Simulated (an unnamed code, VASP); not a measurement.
**Cross-check of TiSe2 between VASP and the unnamed code**

Aim: how closely do two programs agree when they are given the same cell, functional and k mesh? The cell is taken from a series of runs on this material, whose earlier steps may have relaxed, scaled, displaced or heated it; both programs get it as it stands.

Program: the unnamed code. Level of theory: plane waves, with VASP 6.6.1 beside it; PBEsol. Results are calculated unless marked as measured.

**1. Starting point**

The cell holds 3 atoms: 1 Ti and 2 Se. Cell: a = 3.535 Å, b = 3.535 Å, c = 29.927 Å, α = 90.0°, β = 90.0°, γ = 120.0°. Vacuum lies along c.

**2. VASP: zone-centre phonons, PBEsol**

Second derivatives magnify differences that forces hide, and they need a tight electronic threshold.

Lines of VASP's logs that name or quote its potential files are left out.

Input file INCAR:

```
SYSTEM = TiSe2
PREC = Accurate
ENCUT = 500
EDIFF = 1E-08
NELM = 120
ISMEAR = 1
SIGMA = 0.2
LREAL = .FALSE.
ALGO = Normal
GGA = PS
NBANDS = 18
LASPH = .TRUE.
LORBIT = 11
LWAVE = .FALSE.
LCHARG = .FALSE.
ISIF = 2
IBRION = 8
GGA_COMPAT = .FALSE.
NELMDL = -8
KPAR = 2
```

Input file POSCAR:

```
TiSe2
1.0
    3.5353405162      0.0000000000      0.0000000000
   -1.7676702581      3.0616946981      0.0000000000
    0.0000000000      0.0000000000     29.9272000000
Ti Se
1 2
Direct
    0.0000000000      0.0000000000      0.3341441899
    0.3333333333      0.6666666667      0.3849431866
    0.6666666667      0.3333333333      0.2833451932
```

Input file KPOINTS:

```
Automatic mesh
0
Gamma
15 15 1
0 0 0
```

The projector-augmented-wave data sets are Ti_sv and Se (PBE family, release 64).

On the command line:

```bash
> mpirun -np 2 vasp_std
```

Numbers of over 12 decimals in the logs are rounded to 6 here.

The program printed:

```text
[banner, memory and clock lines left out]
running    2 mpi-ranks, on    1 nodes
 distrk:  each k-point on    1 cores,    2 groups
 distr:  one band on    1 cores,    1 groups

 POSCAR found type information on POSCAR TiSe
 POSCAR found :  2 types and       3 ions
|                                                                             |
|               ----> ADVICE to this user running VASP <----                  |
|                                                                             |
|     You enforced a specific xc type in the INCAR file but a different       |
|     [... a line on the potential file left out ...]
|     I HOPE YOU KNOW WHAT YOU ARE DOING!                                     |
|                                                                             |

 LDA part: xc-table for (Slater+PW92), standard interpolation
 POSCAR, INCAR and KPOINTS ok, starting setup
 FFT: planning ... GRIDC
 FFT: planning ... GRID_SOFT
 FFT: planning ... GRID
 WAVECAR not read
 entering main loop
       N       E                     dE             d eps       ncg     rms          rms(c)
DAV:   1     0.167848828235E+03    0.16785E+03   -0.10319E+04  1188   0.966E+02
DAV:   2     0.231442917577E+01   -0.16553E+03   -0.16238E+03  1294   0.235E+02
DAV:   3    -0.214819555686E+02   -0.23796E+02   -0.23550E+02  1736   0.832E+01
DAV:   4    -0.224961465310E+02   -0.10142E+01   -0.10119E+01  1324   0.166E+01
DAV:   5    -0.225812858006E+02   -0.85139E-01   -0.85114E-01  1546   0.361E+00
DAV:   6    -0.225821559848E+02   -0.87018E-03   -0.87014E-03  1368   0.452E-01
DAV:   7    -0.225821816213E+02   -0.25637E-04   -0.25636E-04  1494   0.673E-02
DAV:   8    -0.225821818384E+02   -0.21711E-06   -0.21682E-06  1416   0.729E-03    0.126E+01
DAV:   9    -0.208104058750E+02    0.17718E+01   -0.31530E+01  1158   0.441E+01    0.112E+01
DAV:  10    -0.199438153066E+02    0.86659E+00   -0.26271E+01  1292   0.357E+01    0.574E+00
DAV:  11    -0.193814073433E+02    0.56241E+00   -0.38255E+00  1068   0.157E+01    0.158E+00
DAV:  12    -0.193645240731E+02    0.16883E-01   -0.14066E-01  1116   0.304E+00    0.855E-01
DAV:  13    -0.193571042541E+02    0.74198E-02   -0.28814E-02  1254   0.120E+00    0.317E-01
DAV:  14    -0.193559423135E+02    0.11619E-02   -0.24242E-03  1302   0.402E-01    0.108E-01
[...]
DAV:  24    -0.193564814036E+02   -0.13271E-04   -0.86754E-07  1108   0.350E-03    0.859E-04
DAV:  25    -0.193564827006E+02   -0.12970E-05   -0.22304E-08  1124   0.848E-04    0.777E-04
DAV:  26    -0.193564861765E+02   -0.34758E-05   -0.10176E-07  1026   0.817E-04    0.449E-04
DAV:  27    -0.193564873054E+02   -0.11289E-05   -0.36898E-08  1104   0.118E-03    0.123E-04
DAV:  28    -0.193564878315E+02   -0.52611E-06   -0.46218E-09   920   0.360E-04    0.140E-04
DAV:  29    -0.193564879159E+02   -0.84426E-07    0.53430E-10   814   0.165E-04    0.103E-04
DAV:  30    -0.193564879741E+02   -0.58202E-07   -0.23672E-10   740   0.264E-04    0.230E-05
DAV:  31    -0.193564879817E+02   -0.75288E-08    0.10025E-09   630   0.694E-05
   1 F= -.19356488E+02 E0= -.19356904E+02  d E =0.124772E-02
 Linear response reoptimize wavefunctions to high precision
DAV:   1    -0.193564879835E+02   -0.18581E-08    0.10246E-09   748   0.368E-05
DAV:   2    -0.193564879835E+02    0.72760E-11    0.10708E-09   644   0.137E-05
DAV:   3    -0.193564879836E+02   -0.49113E-10    0.10744E-09   628   0.576E-06
 Linear response DOF=           4
 Linear response progress:
  Degree of freedom:   1/  4
       N       E                     dE             d eps       ncg     rms          rms(c)
RMM:   1    -0.715032712481E+00   -0.71503E+00    0.13740E+01  2320   0.133E+02
RMM:   2    -0.686709774744E+00    0.28323E-01   -0.33578E-01  3965   0.463E+00    0.232E-01
RMM:   3    -0.683880851309E+00    0.28289E-02   -0.23787E-02  4565   0.102E+00    0.119E-01
RMM:   4    -0.683799486956E+00    0.81364E-04   -0.15222E-02  5382   0.489E-01    0.340E-02
RMM:   5    -0.685018895969E+00   -0.12194E-02   -0.11046E-03  5564   0.175E-01    0.167E-02
RMM:   6    -0.685703348577E+00   -0.68445E-03   -0.37413E-04  5468   0.817E-02    0.254E-03
RMM:   7    -0.685716581527E+00   -0.13233E-04   -0.72387E-05  5874   0.373E-02    0.253E-03
RMM:   8    -0.685728124827E+00   -0.11543E-04   -0.38824E-05  5829   0.205E-02    0.121E-03
RMM:   9    -0.685764361222E+00   -0.36236E-04   -0.22259E-05  5975   0.117E-02    0.297E-04
RMM:  10    -0.685768841491E+00   -0.44803E-05   -0.15169E-05  6133   0.743E-03    0.148E-04
RMM:  11    -0.685771784425E+00   -0.29429E-05   -0.12194E-05  6082   0.521E-03    0.697E-05
RMM:  12    -0.685773794466E+00   -0.20100E-05   -0.93773E-06  6079   0.397E-03    0.473E-05
RMM:  13    -0.685774772639E+00   -0.97817E-06   -0.77242E-06  6173   0.319E-03    0.274E-05
RMM:  14    -0.685775767477E+00   -0.99484E-06   -0.60339E-06  5965   0.264E-03    0.254E-05
RMM:  15    -0.685776369632E+00   -0.60215E-06   -0.49678E-06  5636   0.230E-03    0.228E-05
RMM:  16    -0.685775804420E+00    0.56521E-06   -0.39577E-06  5749   0.202E-03    0.237E-05
 first order change of Fermi-energy   0.76668E-03
 force on displaced ion       1 direction 1 :  -2.340   0.000   0.000
 Linear response progress:
  Degree of freedom:   2/  4
       N       E                     dE             d eps       ncg     rms          rms(c)
RMM:   1    -0.805146431587E+00   -0.80515E+00    0.19726E+01   976   0.137E+02
RMM:   2    -0.776638751923E+00    0.28508E-01   -0.26369E-01  1587   0.394E+00    0.252E-01
RMM:   3    -0.773795653793E+00    0.28431E-02   -0.27968E-02  1841   0.982E-01    0.133E-01
RMM:   4    -0.773812820334E+00   -0.17167E-04   -0.18112E-02  2012   0.448E-01    0.479E-02
RMM:   5    -0.774702904349E+00   -0.89008E-03   -0.13790E-03  2286   0.166E-01    0.315E-02
RMM:   6    -0.775656908442E+00   -0.95400E-03   -0.38601E-04  2005   0.817E-02    0.814E-03
RMM:   7    -0.775819372483E+00   -0.16246E-03   -0.13213E-04  2181   0.423E-02    0.387E-03
RMM:   8    -0.775794732344E+00    0.24640E-04   -0.64670E-05  2256   0.235E-02    0.194E-03
RMM:   9    -0.775751050857E+00    0.43681E-04   -0.42764E-05  2233   0.159E-02    0.160E-03
RMM:  10    -0.775803949264E+00   -0.52898E-04   -0.32323E-05  2176   0.112E-02    0.353E-04
RMM:  11    -0.775820181782E+00   -0.16233E-04   -0.22346E-05  2228   0.852E-03    0.409E-04
RMM:  12    -0.775810990399E+00    0.91914E-05   -0.15023E-05  2368   0.665E-03    0.168E-04
RMM:  13    -0.775811401514E+00   -0.41111E-06   -0.19536E-05  2200   0.556E-03    0.119E-04
RMM:  14    -0.775807284429E+00    0.41171E-05   -0.12014E-05  2298   0.468E-03    0.128E-04
[...]
RMM:  22    -0.775809721841E+00    0.19672E-06    0.15062E-07  2281   0.164E-03    0.664E-05
RMM:  23    -0.775809685418E+00    0.36424E-07    0.93627E-08  2339   0.144E-03    0.730E-05
RMM:  24    -0.775809733711E+00   -0.48294E-07   -0.24348E-07  2438   0.130E-03    0.983E-05
RMM:  25    -0.775809722062E+00    0.11649E-07    0.81740E-07  2158   0.120E-03    0.102E-04
RMM:  26    -0.775809714269E+00    0.77932E-08    0.23372E-07  2426   0.109E-03    0.120E-04
RMM:  27    -0.775809739022E+00   -0.24753E-07   -0.75561E-07  2425   0.101E-03    0.136E-04
RMM:  28    -0.775809748215E+00   -0.91927E-08   -0.87611E-07  2433   0.941E-04    0.134E-04
RMM:  29    -0.775809745322E+00    0.28927E-08   -0.27740E-07  2234   0.862E-04    0.142E-04
 first order change of Fermi-energy   0.55114E-03
 force on displaced ion       1 direction 3 :  -0.000  -0.000 -11.722
 Linear response progress:
  Degree of freedom:   3/  4
       N       E                     dE             d eps       ncg     rms          rms(c)
RMM:   1    -0.811633713621E-01   -0.81163E-01   -0.95842E-03 10039   0.149E+00
RMM:   2    -0.758623112553E-01    0.53011E-02   -0.52326E-03  7896   0.390E-01    0.762E-02
RMM:   3    -0.761918968246E-01   -0.32959E-03   -0.13111E-03  9340   0.143E-01    0.444E-02
RMM:   4    -0.766127138845E-01   -0.42082E-03   -0.32419E-04  9269   0.830E-02    0.855E-03
RMM:   5    -0.765935230538E-01    0.19191E-04   -0.99919E-05 10075   0.376E-02    0.523E-03
RMM:   6    -0.765981304100E-01   -0.46074E-05   -0.19242E-05 10001   0.169E-02    0.275E-03
RMM:   7    -0.766040200070E-01   -0.58896E-05   -0.32701E-06  9717   0.917E-03    0.248E-03
RMM:   8    -0.766076533918E-01   -0.36334E-05   -0.26198E-06  9714   0.519E-03    0.895E-04
RMM:   9    -0.766093121876E-01   -0.16588E-05    0.14298E-06 10761   0.268E-03    0.285E-04
RMM:  10    -0.766098645949E-01   -0.55241E-06    0.60655E-07 10911   0.128E-03    0.140E-04
RMM:  11    -0.766101911598E-01   -0.32656E-06    0.35040E-07 10975   0.691E-04    0.360E-05
RMM:  12    -0.766101038925E-01    0.87267E-07    0.44401E-08 10934   0.385E-04    0.202E-05
RMM:  13    -0.766100967308E-01    0.71617E-08   -0.67485E-08 10894   0.232E-04    0.790E-06
 first order change of Fermi-energy   0.40047E-03
 force on displaced ion       2 direction 1 :  -3.326   0.000   0.002
 Linear response progress:
  Degree of freedom:   4/  4
       N       E                     dE             d eps       ncg     rms          rms(c)
RMM:   1    -0.128764492474E+00   -0.12876E+00    0.50296E-04  2388   0.159E+00
RMM:   2    -0.122197691347E+00    0.65668E-02   -0.49769E-03  1965   0.385E-01    0.120E-01
RMM:   3    -0.122400711843E+00   -0.20302E-03   -0.96446E-04  1943   0.199E-01    0.114E-01
RMM:   4    -0.122401574244E+00   -0.86240E-06   -0.44857E-04  2002   0.147E-01    0.549E-02
RMM:   5    -0.122531744520E+00   -0.13017E-03   -0.17699E-04  2262   0.677E-02    0.152E-02
RMM:   6    -0.122529204368E+00    0.25402E-05   -0.50168E-05  2426   0.336E-02    0.106E-02
RMM:   7    -0.122510731002E+00    0.18473E-04   -0.11263E-05  2255   0.179E-02    0.349E-03
RMM:   8    -0.122511535027E+00   -0.80403E-06   -0.62299E-06  2441   0.916E-03    0.155E-03
RMM:   9    -0.122513022202E+00   -0.14872E-05   -0.23337E-06  2410   0.410E-03    0.125E-03
RMM:  10    -0.122513148558E+00   -0.12636E-06    0.52514E-07  2234   0.360E-03    0.108E-03
RMM:  11    -0.122513204330E+00   -0.55772E-07    0.62385E-08  2338   0.206E-03    0.181E-04
RMM:  12    -0.122512868751E+00    0.33558E-06   -0.82334E-07  2381   0.103E-03    0.691E-05
RMM:  13    -0.122512786429E+00    0.82323E-07   -0.14002E-06  2468   0.580E-04    0.615E-05
RMM:  14    -0.122512809743E+00   -0.23314E-07   -0.36732E-07  2505   0.303E-04    0.323E-05
RMM:  15    -0.122512816815E+00   -0.70719E-08   -0.31687E-07  2246   0.223E-04    0.314E-05
RMM:  16    -0.122512857348E+00   -0.40533E-07   -0.20865E-07  2428   0.131E-04    0.114E-05
RMM:  17    -0.122512903653E+00   -0.46305E-07   -0.25558E-07  2468   0.895E-05    0.504E-06
RMM:  18    -0.122512926518E+00   -0.22866E-07   -0.18242E-07  2417   0.695E-05    0.122E-05
RMM:  19    -0.122512940891E+00   -0.14372E-07   -0.14864E-07  2302   0.591E-05    0.555E-06
RMM:  20    -0.122512941886E+00   -0.99504E-09   -0.22972E-07  2376   0.479E-05    0.163E-06
RMM:  21    -0.122512946238E+00   -0.43526E-08   -0.21191E-07  2413   0.418E-05    0.719E-07
RMM:  22    -0.122512945260E+00    0.97804E-09   -0.29479E-07  2401   0.376E-05    0.403E-07
RMM:  23    -0.122512945274E+00   -0.13844E-10   -0.48417E-08  2232   0.357E-05    0.371E-07
 first order change of Fermi-energy  -0.10462E+00
 force on displaced ion       2 direction 3 :  -0.000  -0.000  -8.148
 Linear response finished
```

From OUTCAR (step 2):

```text
ion  position               nearest neighbor table
   1  0.000  0.000  0.334-   2 2.55   3 2.55   2 2.55   3 2.55   2 2.55   3 2.55
   2  0.333  0.667  0.385-   1 2.55   1 2.55   1 2.55
   3  0.667  0.333  0.283-   1 2.55   1 2.55   1 2.55

  LATTYP: Found a hexagonal cell.
 ALAT       =     3.5353405162
 C/A-ratio  =     8.4651534592

 Subroutine GETGRP returns: Found 12 space group operations
 (whereof  6 operations were pure point group operations)

The static configuration has the point symmetry C_3v.
 The point group associated with its full space group is D_3d.

 Found     27 irreducible k-points:

   k-points           NKPTS =     27   k-points in BZ     NKDIM =     27   number of bands    NBANDS=     18

   dimension x,y,z NGX =    28 NGY =   28 NGZ =  224
   dimension x,y,z NGXF=    56 NGYF=   56 NGZF=  448

   ENCUT  =  500.0 eV  36.75 Ry    6.06 a.u.   6.45  6.45 54.56*2*pi/ulx,y,z

   NELECT =      24.0000    total number of electrons

 k-points in reciprocal lattice and weights: Automatic mesh
   0.00000000  0.00000000  0.00000000       0.004
   0.06666667  0.00000000  0.00000000       0.027
   0.13333333  0.00000000  0.00000000       0.027
   0.20000000  0.00000000  0.00000000       0.027
   0.26666667  0.00000000  0.00000000       0.027
   0.33333333  0.00000000  0.00000000       0.027
   0.40000000  0.00000000  0.00000000       0.027
   0.46666667 -0.00000000  0.00000000       0.027
   0.06666667  0.06666667  0.00000000       0.027
[...]
0.33333333  0.26666667  0.00000000       0.053
   0.33333333  0.33333333  0.00000000       0.009

 average (electrostatic) potential at core
       1 -84.8236       2 -61.1074       3 -61.1074

  Total       -0.9167171     -0.9167171      0.0674926      0.0000000     -0.0000000      0.0000000
  in kB       -4.5340542     -4.5340542      0.3338164      0.0000000     -0.0000000      0.0000000
  external PRESSURE =      -2.9114306 kB  Pullay stress =       0.0000000 kB

  energy-cutoff  :      500.00
  volume of cell :      323.94
      direct lattice vectors                 reciprocal lattice vectors
     3.535340516  0.000000000  0.000000000     0.282858184  0.163308249  0.000000000
    -1.767670258  3.061694698  0.000000000     0.000000000  0.326616498  0.000000000
     0.000000000  0.000000000 29.927200000     0.000000000  0.000000000  0.033414419

 POSITION                                       TOTAL-FORCE (eV/Angst)
 -----------------------------------------------------------------------------------
      0.00000      0.00000     10.00000        -0.000000      0.000000      0.000000
     -0.00000      2.04113     11.52027        -0.000000      0.000000      0.026504
      1.76767      1.02056      8.47973         0.000000     -0.000000     -0.026504
 -----------------------------------------------------------------------------------
    total drift:                                0.000000     -0.000000      0.000100

 Eigenvectors and eigenvalues of the dynamical matrix
 ----------------------------------------------------

   1 f  =    8.832166 THz    55.494138 2PiTHz  294.609358 cm-1    36.526889 meV
             X         Y         Z           dx          dy          dz
      0.000000  0.000000 10.000000    -0.000000    0.000000   -0.875808
     -0.000000  2.041130 11.520272    -0.000000    0.000000    0.341292
      1.767670  1.020565  8.479728     0.000000   -0.000000    0.341292

   2 f  =    5.680611 THz    35.692330 2PiTHz  189.484778 cm-1    23.493108 meV
             X         Y         Z           dx          dy          dz
      0.000000  0.000000 10.000000    -0.000000    0.000000    0.000000
     -0.000000  2.041130 11.520272    -0.000000    0.000000    0.707107
      1.767670  1.020565  8.479728     0.000000   -0.000000   -0.707107

   3 f  =    4.127901 THz    25.936368 2PiTHz  137.691961 cm-1    17.071620 meV
             X         Y         Z           dx          dy          dz
      0.000000  0.000000 10.000000    -0.000000    0.000000   -0.000000
     -0.000000  2.041130 11.520272     0.000002    0.707107   -0.000000
      1.767670  1.020565  8.479728    -0.000002   -0.707107   -0.000000

   4 f  =    4.127901 THz    25.936368 2PiTHz  137.691961 cm-1    17.071620 meV
             X         Y         Z           dx          dy          dz
      0.000000  0.000000 10.000000    -0.000000    0.000000    0.000000
     -0.000000  2.041130 11.520272    -0.707107    0.000002    0.000000
      1.767670  1.020565  8.479728     0.707107   -0.000002    0.000000

   5 f  =    3.936306 THz    24.732541 2PiTHz  131.301042 cm-1    16.279247 meV
             X         Y         Z           dx          dy          dz
      0.000000  0.000000 10.000000    -0.000004    0.877933   -0.000000
     -0.000000  2.041130 11.520272     0.000001   -0.338551   -0.000000
      1.767670  1.020565  8.479728     0.000001   -0.338551   -0.000000

   6 f  =    3.936306 THz    24.732541 2PiTHz  131.301042 cm-1    16.279247 meV
             X         Y         Z           dx          dy          dz
      0.000000  0.000000 10.000000    -0.877933   -0.000004    0.000000
     -0.000000  2.041130 11.520272     0.338551    0.000001    0.000000
      1.767670  1.020565  8.479728     0.338551    0.000001    0.000000

   7 f/i=    0.003217 THz     0.020214 2PiTHz    0.107312 cm-1     0.013305 meV
             X         Y         Z           dx          dy          dz
      0.000000  0.000000 10.000000    -0.000000   -0.000000   -0.482660
     -0.000000  2.041130 11.520272    -0.000000   -0.000000   -0.619290
      1.767670  1.020565  8.479728    -0.000000   -0.000000   -0.619290

   8 f/i=    0.015967 THz     0.100323 2PiTHz    0.532599 cm-1     0.066034 meV
             X         Y         Z           dx          dy          dz
      0.000000  0.000000 10.000000     0.376748    0.295457   -0.000000
     -0.000000  2.041130 11.520272     0.488492    0.383090   -0.000000
      1.767670  1.020565  8.479728     0.488492    0.383090   -0.000000

   9 f/i=    0.015967 THz     0.100323 2PiTHz    0.532599 cm-1     0.066034 meV
             X         Y         Z           dx          dy          dz
      0.000000  0.000000 10.000000    -0.295457    0.376748   -0.000000
     -0.000000  2.041130 11.520272    -0.383090    0.488492   -0.000000
      1.767670  1.020565  8.479728    -0.383090    0.488492   -0.000000

 ELASTIC MODULI CONTR FROM IONIC RELAXATION (kBar)
 Direction    XX          YY          ZZ          XY          YZ          ZX
 --------------------------------------------------------------------------------
 XX         -76.7685    -55.6535   -125.2245     -0.0000     37.3284      0.0000
 YY         -55.6535    -76.7685   -125.2245     -0.0000    -37.3284      0.0000
 ZZ        -125.2245   -125.2245   -236.8362     -0.0000      0.0000      0.0000
 XY          -0.0000     -0.0000     -0.0000    -10.5575      0.0000     33.7620
 YZ          37.3284    -37.3284      0.0000      0.0000   -131.9828     -0.0000
 ZX           0.0000      0.0000      0.0000     33.7620     -0.0000   -107.9679
 --------------------------------------------------------------------------------
```

[end of part 1 of 2]

[Lines on the potential files, build, host, timing and source positions are cut from VASP's logs without a mark.]

[Logs are printed without paths, hosts, clocks, repeated set-up lines and the standing remarks that a program may print on its own settings, such as how far it seeks lower states.]

[Hosts, paths, dates, database ids (printed as entryN), source tags and the programs' standing remarks are cut or masked in the printed files.]

[VASP runs that did not converge can be left out without a line of their own.]
